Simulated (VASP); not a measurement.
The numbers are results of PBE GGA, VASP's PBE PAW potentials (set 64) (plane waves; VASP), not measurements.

A VASP calculation is set up with these files.

File POSCAR:
```
Os
1
    2.7230030000     0.0000000000     0.0000000000
   -1.3615020000     2.3581900000     0.0000000000
    0.0000000000     0.0000000000     8.7612800000
Os
4
Direct
 -0.0128760000  -0.0135480000  -0.0002550000
  0.0344390000   0.0169210000   0.4971350000
  0.3516310000   0.6785570000   0.2526080000
  0.6268060000   0.3180700000   0.7505120000
```

File KPOINTS:
```
Automatic mesh
0
Gamma
11 11 3
0 0 0
```

**INCAR**
```
SYSTEM=Os
PREC=Accurate; ENCUT=300; LREAL=.FALSE.
LASPH=.TRUE.
EDIFF=1E-6; NELM=100; ALGO=Normal
LMAXMIX=6
ISMEAR=0; SIGMA=0.1
GGA=PE
ISIF=2
LWAVE=.FALSE.; LCHARG=.FALSE.
```

POTCAR, in this order: Os (PBE.64 set). Program: vasp_std.

The run wrote:

**OSZICAR**
```
       N       E                     dE             d eps       ncg     rms          rms(c)
DAV:   1     0.124417935239E+03    0.12442E+03   -0.11080E+04  8040   0.959E+02
DAV:   2    -0.337125644259E+02   -0.15813E+03   -0.14743E+03  8084   0.374E+02
DAV:   3    -0.467398766204E+02   -0.13027E+02   -0.12461E+02 11072   0.731E+01
DAV:   4    -0.472445128829E+02   -0.50464E+00   -0.47580E+00  9956   0.137E+01
DAV:   5    -0.472757679913E+02   -0.31255E-01   -0.29770E-01  9780   0.195E+00    0.357E+01
DAV:   6    -0.451200053809E+02    0.21558E+01   -0.27118E+00  8572   0.112E+01    0.169E+01
DAV:   7    -0.444888443025E+02    0.63116E+00   -0.23006E+00  9712   0.101E+01    0.100E+00
DAV:   8    -0.444734467571E+02    0.15398E-01   -0.13707E-01 11520   0.334E+00    0.510E-01
DAV:   9    -0.444642514632E+02    0.91953E-02   -0.21193E-02 10352   0.126E+00    0.348E-01
DAV:  10    -0.444630296964E+02    0.12218E-02   -0.75026E-03 10968   0.777E-01    0.216E-01
DAV:  11    -0.444627767665E+02    0.25293E-03   -0.18786E-03 10916   0.406E-01    0.512E-02
DAV:  12    -0.444627693873E+02    0.73793E-05   -0.21869E-04 11156   0.131E-01    0.291E-02
DAV:  13    -0.444627546185E+02    0.14769E-04   -0.37770E-05 11140   0.595E-02    0.152E-02
DAV:  14    -0.444627418671E+02    0.12751E-04   -0.68424E-06  8484   0.255E-02    0.114E-02
DAV:  15    -0.444627362072E+02    0.56599E-05   -0.17597E-06  4516   0.131E-02    0.251E-03
DAV:  16    -0.444627355822E+02    0.62495E-06   -0.55680E-07  4040   0.694E-03
   1 F= -.44462736E+02 E0= -.44452820E+02  d E =-.198310E-01
```

OUTCAR:
```
------------------------ aborting loop because EDIFF is reached ----------------------------------------
  FORCE on cell =-STRESS in cart. coord.  units (eV):
  Direction    XX          YY          ZZ          XY          YZ          ZX
  --------------------------------------------------------------------------------------
  Total        2.2556957      1.6915903      2.9928961      0.5757266      0.0041723     -0.0973230
  in kB       64.2386831     48.1738431     85.2329947     16.3957910      0.1188216     -2.7716077
  external PRESSURE =      65.8818403 kB  Pullay stress =       0.0000000 kB
  volume of cell :       56.26
      direct lattice vectors                 reciprocal lattice vectors
     2.723003000  0.000000000  0.000000000     0.367241608  0.212027099  0.000000000
    -1.361502000  2.358190000  0.000000000     0.000000000  0.424054041  0.000000000
     0.000000000  0.000000000  8.761280000     0.000000000  0.000000000  0.114138573
 POSITION                                       TOTAL-FORCE (eV/Angst)
 -----------------------------------------------------------------------------------
      1.34489      2.32624      8.75905        -0.004620      0.175660      0.159948
      0.07074      0.03990      4.35554        -0.540517     -0.242442      0.385281
      0.03364      1.60017      2.21317        -0.213764     -0.229119     -0.564787
      1.27374      0.75007      6.57545         0.758901      0.295901      0.019558
 -----------------------------------------------------------------------------------
    total drift:                                0.000005     -0.000111     -0.000018
  FREE ENERGIE OF THE ION-ELECTRON SYSTEM (eV)
  ---------------------------------------------------
  free  energy   TOTEN  =       -44.4627355822 eV

  energy  without entropy=      -44.4429045598  energy(sigma->0) =      -44.45282007
```
(Selected blocks of OUTCAR.)

At this cut-off the stress carries a Pulay error, which pulls relaxed volumes low.

The structure was generated: Os was put into an ordered model structure, which need not be its known phase. The cell was not relaxed at this level, atoms are displaced from their ideal sites. VASP warned that the highest band is occupied, so more bands are needed.
